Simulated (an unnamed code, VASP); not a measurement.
# BiB in two plane-wave programs, part 2 of 2

One calculation is typed for both programs; each brings its own data sets. How far apart do they land? The cell is generated by rule, not measured, and may not be a known phase. The cell is taken from a series of runs on this material, whose earlier steps may have relaxed, scaled, displaced or heated it; both programs get it as it stands.

VASP 6.6.1 and the unnamed code.

So far: The structure; VASP: relaxation of cell and atoms, PBE.

The structure was built from a prototype and need not be the compound's stable phase.

### Step 3. The unnamed code: relaxation of cell and atoms, PBE

Level of this step: the unnamed code beside VASP: Kohn-Sham DFT, plane waves, PBE (unnamed code).

The unnamed code runs on its default PAW (the set named soft_2) files.

The same cell, functional, mesh and smearing now go to the unnamed code, which takes its cutoff from its data sets.

File input.yaml:

```yaml
crystal:
  lattice:
    - [0.0, 2.88366, 2.88366]
    - [2.88366, 0.0, 2.88366]
    - [2.88366, 2.88366, 0.0]
  atoms:
    - { symbol: B, position: [0.0, 0.0, 0.0] }
    - { symbol: Bi, position: [0.25, 0.25, 0.25] }
kpoints:
  mp_grid: { grid: [12, 12, 12] }
hamiltonian:
  xc: pbe
scf:
  occupations: { method: gaussian, width: 0.1 }
output:
  forces: true
  stress: true
  eigenvalues: true
  write_density: true
  write_potential: true
  elf: true
  volumetric_format: npy
relax:
  adjacent_minimum: "off"
  f_tol: 0.005
  max_steps: 80
  cell: { stress_tol: 0.05 }
```

Command:

```
$ dft run input.yaml --threads 4 --pin off --max-ram 8192MiB --backend cpu --events-out ev --progress --plain --runs-dir out
```

Numbers of over 12 decimals in the logs are rounded to 6 here.

The log of the run:

```text
Engine: dft, aarch64-unknown-linux-gnu
Pseudopotentials: kind: paw
Pseudopotential: B, paw, valence charge 3, recommended cutoff 420 eV (normal), B.paw
Pseudopotential: Bi, paw, valence charge 15, recommended cutoff 420 eV (normal), Bi.paw
Functional definition: PBE
  parameter kappa = 0.804
  parameter beta = 0.066725
  exchange = pbe_x(kappa = kappa, mu = beta*pi^2/3)
  correlation = pbe_c(beta = beta)
Crystal: 2 atoms, lattice volume = 47.958 Å³
Basis set: ecut = 420 eV, 941 PW (Γ), exchange–correlation on 60×60×60 points (8 copies of the dense FFT grid, shifted against one another)
Bands: 13, of which v1, the nominal top of the filled ones, is band 9 counted from 1 (8 counted from 0)
Symmetry: 24 space group operations
Space group: F-43m (ITA 216), of the structure as read, at distance tolerance 3.6e-5 Å
k-points: 72 of 1728 (time reversal used)
Non-local potential: B, projectors of the file, l = 0: 2, l = 1: 2, l = 2: 1
Non-local potential: Bi, projectors of the file, l = 0: 2, l = 1: 2, l = 2: 2, l = 3: 2
PAW form: soft (Blöchl's): semilocal exchange-correlation on the pseudo side does not see the compensation charge
PAW one-centre angular grid: B, 110 points (default); XC on 64 Gauss nodes
PAW one-centre angular grid: Bi, 590 points (default); XC on 64 Gauss nodes
Initial density: superposition of atomic densities (neutral atoms: chi_scale 0, normalization atom), corrected by the library's trained network
Initial wavefunctions: pseudopotential atomic-orbital guess
Functional: x = pbe(κ = 0.804, μ = 0.219515), c = pbe(β = 0.066725)
SCF iter   1: F=—  HF=-12550.735062 eV  |F-HF|=—  |Δ(HF+E_count)|=         —  Δρ=1.44e-3  dr2=1.45e-3  ethr=1.77e-3  ⟨swp⟩=5.5  Hψ=4948  notcnv=0
preconditioner: auto → Kerker (q_TF=auto, 2.317 Å⁻¹)  [metal: Δε(μ)=0.042 eV  Ē_g=18.967 eV  σ=0.100 eV  W_gap=0.22  n_scr=14 (ndim 8)  ℏωp=22.7 eV  f_vac=0.017  D(μ)=0.17/eV (n_scr^D=0)]
SCF iter   2: F=—  HF=-12550.734171 eV  |F-HF|=—  |Δ(HF+E_count)|=   8.91e-4  Δρ=7.61e-4  dr2=4.29e-4  ethr=8.05e-6  ⟨swp⟩=2.0  Hψ=2088  notcnv=0
SCF iter   3: F=—  HF=-12550.734473 eV  |F-HF|=—  |Δ(HF+E_count)|=   3.02e-4  Δρ=4.70e-4  dr2=1.92e-4  ethr=2.38e-6  ⟨swp⟩=2.0  Hψ=1124  notcnv=0
SCF iter   4: F=—  HF=-12550.734661 eV  |F-HF|=—  |Δ(HF+E_count)|=   1.88e-4  Δρ=1.19e-4  dr2=1.05e-5  ethr=1.07e-6  ⟨swp⟩=2.0  Hψ=1224  notcnv=0
SCF iter   5: F=—  HF=-12550.734668 eV  |F-HF|=—  |Δ(HF+E_count)|=   6.96e-6  Δρ=3.69e-5  dr2=5.13e-7  ethr=5.83e-8  ⟨swp⟩=2.0  Hψ=1228  notcnv=0
SCF iter   6: F=-12550.734671 eV  HF=-12550.734671 eV  |F-HF|=1.29e-7  |Δ(HF+E_count)|=   2.93e-6  Δρ=7.79e-6  dr2=4.18e-8  ethr=5.56e-10  ⟨swp⟩=13.5  Hψ=8587  notcnv=0
SCF 1 converged in 6 iterations: F = -12550.734671 eV  dr2 = 4.18e-8
  Residual-converged pass: ⟨swp⟩=1.3  Hψ=1251  notcnv=0  max |occ|·‖R‖ = 7.1e-9 eV (tolerance 1.0e-8 eV)  dr2=4.18e-8  dr2_onsite=1.05e-9  max |Δocc| = 2.1e-11
  greatest PAW one-centre occupation: 0.987 electrons in one spin orbital (limit 2), on the Bi atom at site 1 (counted from 0), in its partial waves of l = 2
relax step   1: F+E_penalty+E_count = -12550.73467106 eV  Δ(F+E_penalty+E_count) = +0.000e0 eV  max|allowed force component| = 2.405e-16 eV/Å  Δτ_max = 0.0000 Å  P = -6.975 GPa  Ω = 47.958 Å³  (6 SCF iters, dr2 threshold 1.00e-7 eV, accepted)
[...]
relax step   2: F+E_penalty+E_count = -12550.87676279 eV  Δ(F+E_penalty+E_count) = -1.421e-1 eV  max|allowed force component| = 9.714e-17 eV/Å  Δτ_max = 0.0000 Å  P = +1.556 GPa  Ω = 41.281 Å³  energy of the carried Pulay correction = +2.740e-3 eV  (6 SCF iters, dr2 threshold 2.00e-7 eV, accepted)
[...]
relax step   3: F+E_penalty+E_count = -12550.88006850 eV  Δ(F+E_penalty+E_count) = -3.306e-3 eV  max|allowed force component| = 5.089e-17 eV/Å  Δτ_max = 0.0000 Å  P = -0.383 GPa  Ω = 42.356 Å³  energy of the carried Pulay correction = +2.271e-3 eV  (5 SCF iters, dr2 threshold 2.00e-7 eV, accepted)
[...]
relax step   4: F+E_penalty+E_count = -12550.88043210 eV  Δ(F+E_penalty+E_count) = -3.636e-4 eV  max|allowed force component| = 2.660e-17 eV/Å  Δτ_max = 0.0000 Å  P = -0.015 GPa  Ω = 42.139 Å³  energy of the carried Pulay correction = +2.365e-3 eV  (4 SCF iters, dr2 threshold 2.00e-7 eV, accepted)
[...]
relax step   5: F+E_penalty+E_count = -12550.87849979 eV  Δ(F+E_penalty+E_count) = +1.932e-3 eV  max|allowed force component| = 5.378e-17 eV/Å  Δτ_max = 0.0000 Å  P = -0.041 GPa  Ω = 42.139 Å³  stress off target by 4.11e-2 GPa  SCF on the basis re-selected at this cell (its energy is not comparable with the rows above)  (6 SCF iters)
basis re-selected at this cell: Δ(F+E_penalty+E_count) = +1.932e-3 eV, ΔP = -0.026 GPa vs the last step (what re-selecting the basis moved, of the pressure what is left beyond the Pulay correction that the steps carried, after the strain that the cell walked since its last selection, with what the two solves' SCF thresholds leave and, on support functions, any second-order correction that the steps lacked; it is no measure of the basis error at this ecutwfc). The dense FFT grid was sized anew with the basis: this SCF ran on 27×27×27 points, the steps before it on 30×30×30, so part of this shift can come from that change (see relax.cell in the input reference). [rest of the remark cut]
SCF converged after 6 iterations
Free energy (F): -12550.878500 eV
Harris-Foulkes:  -12550.878500 eV  (|F-HF|=7.28e-12)
Internal energy: -12550.878437 eV  (E = F + TS)
E sigma→0 (E₀):  -12550.878468 eV
Entropy (-TS):   -0.000063 eV (-0.031 meV/atom)
Fermi energy:    10.370545 eV
--- Per-component energies (eV) ---
  E_band       = -93.671998
  E_kinetic    = 347.327252
  E_local      = -1564.397983  (includes V_loc(G=0)·N_el)
  E_nonlocal   = 572.363813
  E_hartree    = 510.605203
  E_xc         = -180.580842
  E_vxc        = -179.037969  (∫ρ·V_xc dr)
  E_paw        = -10743.778949  (= ΣΔE_a)
  E_vpaw       = -291.137109  (= ΣTr[D̂ρ^β])
  E_aug_tail   = -0.000449  (compensation charges beyond the density's cutoff)
  E_ewald      = -1492.416481
  E_smearing   = -0.000063  (= −TS)
  E_closure    = 0.000000  (closes the sum)
  Σ components = -12550.878500   (vs F -12550.878500, Δ=0.00e0)
--- Forces (eV/Å), atoms counted from 1 ---
  atom   1  B      0.00000000     0.00000000    -0.00000000
  atom   2  Bi    -0.00000000    -0.00000000     0.00000000
  max |Σ_I F_I| component: 4.05e-17 eV/Å
--- Stress (GPa, compression-positive) ---
       -0.041056      -0.000000       0.000000
       -0.000000      -0.041056       0.000000
        0.000000      -0.000000      -0.041056
  P = ⅓ Tr σ = -0.0411 GPa (-0.411 kbar)
--- Band table (eV; the first three rows and the last of 72) ---
  k-point 0: bands = [... 5 lower, -3.7025, 10.2714, 10.2714, 10.2714, 10.4201, 13.0575, 13.0575, 13.0575]
  k-point 1: bands = [... 5 lower, -3.6152, 8.9058, 10.0961, 10.0961, 11.1381, 13.2700, 13.2700, 13.2956]
  k-point 2: bands = [... 5 lower, -3.3577, 7.2486, 9.7125, 9.7125, 11.1761, 13.7255, 13.7255, 14.0415]
  k-point 71: bands = [... 5 lower, -0.7535, 2.8423, 5.8340, 6.2227, 13.5370, 14.1588, 15.2457, 16.3455]
--- Relaxed structure (4 steps of the walk, 4 accepted, 1 SCFs on fresh bases) ---
  F+E_penalty+E_count = -12550.87849979 eV   max|allowed force component| = 5.378e-17 eV/Å   (the final SCF, on the basis selected at the relaxed cell)
  cell:  # Å, volume = 42.1394 Å³
    - [0, 2.761973, 2.761973]
    - [2.761973, 0, 2.761973]
    - [2.761973, 2.761973, 0]
  atoms:
    - { symbol: B, position: [0, 0, 0] }
    - { symbol: Bi, position: [0.25, 0.25, 0.25] }
```

Wall time 7.8 s (4 threads of Arm Neoverse V1, shared host); peak memory 0.4 GiB.

In the SCF lines HF is the Harris–Foulkes energy and dr2 the Hartree energy of the density residual, in eV; the loop may stop once dr2 is under the threshold and the program's other checks hold. Hψ counts applications of the Hamiltonian.

### Step 4. Side by side

Known differences besides the potentials themselves: the cutoff is 420 eV in the unnamed code and 600 eV in VASP; the unnamed code adds a Pulay correction to the stress that steers its cell, VASP none. Total energies have different zeros and are not compared.

Both answers:

```
                                         quantity  unnamed  VASP  difference
                                      volume (Å³)   42.14  42.11     +0.08 %
edge a after relaxation, in the typed setting (Å)   3.906  3.905     +0.03 %
```

### Step 5. What came out

```json
{
 "difference in volume (relaxation of cell and atoms, PBE)": "0.078 %"
}
```

In words: The difference in volume is 0.078 % (relaxation of cell and atoms, PBE), within the 1.2 % picked in this series as the mark of a large difference, as far as the stopping tolerances let one tell. Such differences can come from data sets, numerical settings and the points named under the comparisons, not from the functional's error against experiment.

[Lines on the potential files, build, host, timing and source positions are cut from VASP's logs without a mark.]

[Logs are printed without paths, hosts, clocks, repeated set-up lines and the standing remarks that a program may print on its own settings, such as how far it seeks lower states.]

[Hosts, paths, dates, database ids (printed as entryN), source tags and the programs' standing remarks are cut or masked in the printed files.]

[VASP runs that did not converge can be left out without a line of their own.]
